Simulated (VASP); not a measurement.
Level of theory: PBEsol GGA, VASP's PBE PAW potentials (set 64) (plane waves; VASP 6.6.1).

VASP input:

KPOINTS:
```
Automatic mesh
0
Gamma
11 11 6
0 0 0
```

INCAR:
```
EDIFFG = -0.02   # ionic stop
ALGO = Normal   # blocked Davidson
GGA = PS
NSW = 40   # most ionic steps
LREAL = .FALSE.   # projection in real space or not
IBRION = 2   # conjugate gradients
PREC = Accurate
EDIFF = 1E-6
SIGMA = 0.1   # width (eV)
LWAVE = .FALSE.
LASPH = .TRUE.   # aspherical one-centre terms
LMAXMIX = 4   # l cut-off of mixed one-centre charges
NELM = 100
LCHARG = .FALSE.
ISMEAR = 1
ENCUT = 500
SYSTEM = SiGe
ISIF = 3   # ions, shape and volume
PSTRESS = 450
```

### POSCAR
```
SiGe
1
    3.3198888901     0.0000000003     0.0000000000
   -1.6599444448     2.8751069626    -0.0000000000
   -0.0000000000     0.0000000000     5.5385402006
Si Ge
2 2
Direct
  0.0000000000   0.0000000000   0.0000000000
  0.0000000000   0.0000000000   0.5000000000
  0.3333330000   0.6666670000   0.2500000000
  0.6666670000   0.3333330000   0.7500000000
```

POTCAR, in this order: Si Ge_d (PBE.64 set). Program: vasp_std.

### Question
Predict the energy per atom (σ→0), volume per atom, band gap (on the k-mesh).

### Answer

```json
{
  "energy per atom (σ→0)": "-4.594 eV/atom",
  "band gap (on the k-mesh)": "none (metal, semimetal or under 0.01 eV)",
  "volume_per_atom": "13.22 Å^3/atom"
}
```

**OSZICAR**
```
...
       N       E                     dE             d eps       ncg     rms          rms(c)
DAV:   1    -0.183779840936E+02   -0.39739E-01   -0.34584E-02  3590   0.362E+00    0.291E-01
DAV:   2    -0.183763528516E+02    0.16312E-02   -0.29135E-03  3642   0.111E+00    0.152E-01
DAV:   3    -0.183757631013E+02    0.58975E-03   -0.96283E-04  3944   0.608E-01    0.332E-02
DAV:   4    -0.183757333870E+02    0.29714E-04   -0.12411E-04  3338   0.193E-01    0.141E-02
DAV:   5    -0.183757307823E+02    0.26048E-05   -0.39920E-06  2860   0.272E-02    0.528E-03
DAV:   6    -0.183757303402E+02    0.44208E-06   -0.83601E-07  1660   0.176E-02
   5 F= -.35202313E+01 E0= -.35206379E+01  d E =-.138489E-03
```

The structure was generated: SiGe was put into the NiAs type type (P6_3/mmc), which need not be its known phase. This run relaxes it under an external pressure of 45 GPa. Symmetry was kept, so distortions that lower it aren't found.
